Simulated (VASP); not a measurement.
OSZICAR of a VASP run on BBi (relaxed from the NiAs type structure, space group P6_3/mmc):

### OSZICAR
```
       N       E                     dE             d eps       ncg     rms          rms(c)
DAV:   1     0.366015923462E+03    0.36602E+03   -0.21492E+04  1848   0.230E+03
DAV:   2     0.150185562910E+02   -0.35100E+03   -0.34593E+03  1872   0.532E+02
DAV:   3    -0.173947356010E+02   -0.32413E+02   -0.31808E+02  2296   0.167E+02
DAV:   4    -0.184656400955E+02   -0.10709E+01   -0.10638E+01  2168   0.312E+01
DAV:   5    -0.185159243528E+02   -0.50284E-01   -0.50273E-01  2684   0.634E+00    0.388E+00
DAV:   6    -0.177138390837E+02    0.80209E+00   -0.25994E+00  2446   0.103E+01    0.131E+00
DAV:   7    -0.176936941144E+02    0.20145E-01   -0.26969E-01  2496   0.253E+00    0.659E-01
DAV:   8    -0.176884141791E+02    0.52799E-02   -0.28497E-02  2426   0.170E+00    0.148E-01
DAV:   9    -0.176871484852E+02    0.12657E-02   -0.53328E-03  2516   0.597E-01    0.398E-02
DAV:  10    -0.176871518744E+02   -0.33892E-05   -0.51112E-04  2208   0.200E-01    0.137E-02
DAV:  11    -0.176871517856E+02    0.88824E-07   -0.26106E-05  2510   0.522E-02    0.694E-03
DAV:  12    -0.176871503479E+02    0.14377E-05   -0.47468E-06  2118   0.291E-02    0.108E-03
DAV:  13    -0.176871502417E+02    0.10619E-06   -0.50952E-07  1146   0.910E-03
   1 F= -.15551375E+02 E0= -.15550865E+02  d E =-.155514E+02
```

Problem. Which electronic solver shows in the log?

Solution. It is blocked Davidson (ALGO = Normal, or the opening steps of other solvers). The INCAR had ALGO = Normal.

Problem. Can the final energy be trusted as converged?

Solution. The calculation finished and met its thresholds. It stopped with EDIFF = 1E-6, NELM = 100, NSW = 40 and EDIFFG = -0.02 after 1 ionic step (PBEsol GGA, plane waves, VASP's PBE PAW potentials (set 64)).

The structure was generated: BBi was put into the NiAs type type (P6_3/mmc), which need not be its known phase. This run too is a relaxation under an external pressure of 5 GPa (PSTRESS = 50), so F and E0 in the last line include the pV term and are enthalpies. That is why F (-15.55 eV) lies above the last electronic energy (-17.69 eV).
